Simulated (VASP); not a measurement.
```xyz
18
Lattice="0.0000 11.2151 3.6071 5.7626 0.0000 3.6071 5.7626 11.2151 0.0000" Properties=species:S:1:pos:R:3 pbc="T T T"
Ge     5.7626    11.2151     7.1947
Ge     2.8813     5.6076     1.7841
Ge     7.2063     3.1073     3.5509
Ge     4.3189    19.3230     3.5509
Ge     7.2003     8.7149     5.3544
Ge     4.3250    13.7154     5.3544
S      6.2560    12.8950     1.3707
S      5.2693     9.5353     1.3707
S      2.3880     7.2874     3.1742
S      3.3747     3.9277     3.1742
S      1.8726    10.7747     2.4538
S      3.8900     0.4405     2.4538
S      6.7713     5.1671     4.2574
S      4.7539    17.2632     4.2574
S      6.4946    14.1036     5.0570
S      5.0307     8.3267     5.0570
S      7.9120     8.4960     3.2534
S      3.6133    13.9343     3.2534
```

All values below come from PBEsol GGA, VASP's PBE PAW potentials (set 64) (plane waves; VASP). Settings: LREAL = Auto, 400 eV cut-off, 4×4×4 Γ-centred mesh, tetrahedra with Blöchl corrections, potentials Ge_d S.

Task: Tabulate the total density of states (states/eV per cell) against energy (eV; zero at the valence-band maximum or, without a gap, the Fermi level).

Result: 
```
E (eV) | DOS (states/eV)
    -9.92 |  0.00
    -9.70 |  0.00
    -9.48 |  0.00
    -9.27 |  0.00
    -9.16 |  0.00
    -8.94 |  0.00
    -8.73 |  0.00
    -8.51 |  0.00
    -8.29 |  0.00
    -8.08 | ######## 5.40
    -7.97 | ######################### 16.8
    -7.75 | #### 2.71
    -7.54 | ####### 4.56
    -7.32 | #### 2.78
    -7.10 | ### 2.26
    -6.89 | ##### 3.45
    -6.78 | ######## 5.66
    -6.56 |  0.05
    -6.35 | ##### 3.66
    -6.13 | ######## 5.06
    -5.91 | ## 1.63
    -5.70 | ########## 6.57
    -5.59 | ######### 5.89
    -5.37 |  0.00
    -5.16 |  0.00
    -4.94 |  0.21
    -4.72 | ###### 4.25
    -4.51 | ####################### 15.6
    -4.40 | ###### 3.80
    -4.18 | ############### 10.1
    -3.97 | ############ 7.74
    -3.75 | ############### 10.1
    -3.53 | ############### 10.1
    -3.32 | ################ 10.6
    -3.21 | ########### 7.51
    -2.99 | ###################### 14.5
    -2.78 | ################ 10.9
    -2.56 | ###################### 14.4
    -2.34 | ######################## 16.2
    -2.13 | ############################## 20.1
    -2.02 | ############################# 19.5
    -1.80 | ################### 12.9
    -1.59 | ##### 3.32
    -1.37 | ############### 10.2
    -1.15 | ############ 8.28
    -0.94 | ########################## 17.5
    -0.83 | ############################ 19.0
    -0.61 | ########################## 17.3
    -0.40 | ########################### 18.2
    -0.18 | ###################### 14.5
     0.04 | ####### 4.58
     0.25 |  0.00
     0.36 |  0.00
     0.58 |  0.00
     0.79 |  0.00
     1.01 |  0.00
     1.23 |  0.00
     1.44 |  0.00
     1.55 |  0.00
     1.77 |  0.00
     1.98 |  0.00
     2.20 |  0.00
     2.42 | ###### 3.99
     2.63 | ############ 7.83
     2.74 | ################# 11.2
     2.96 | #################### 13.3
     3.17 | ############### 9.79
     3.39 | ################ 10.5
     3.60 | ### 1.81
     3.82 |  0.00
     3.93 |  0.00
     4.15 | ####################### 15.4
     4.36 | ############ 8.05
     4.58 | ##################### 13.8
     4.79 | ################## 11.9
     5.01 | ################## 12.3
     5.12 | ################ 10.6
     5.34 | ################# 11.5
     5.55 | ####### 4.72
     5.77 |  0.00
```
Within 2 eV below the valence-band maximum the largest weight inside VASP's projection spheres is S p.

The structure comes from a measured GeS2 entry (Fdd2) of the Crystallography Open Database, whose conditions weren't checked. It was relaxed first.
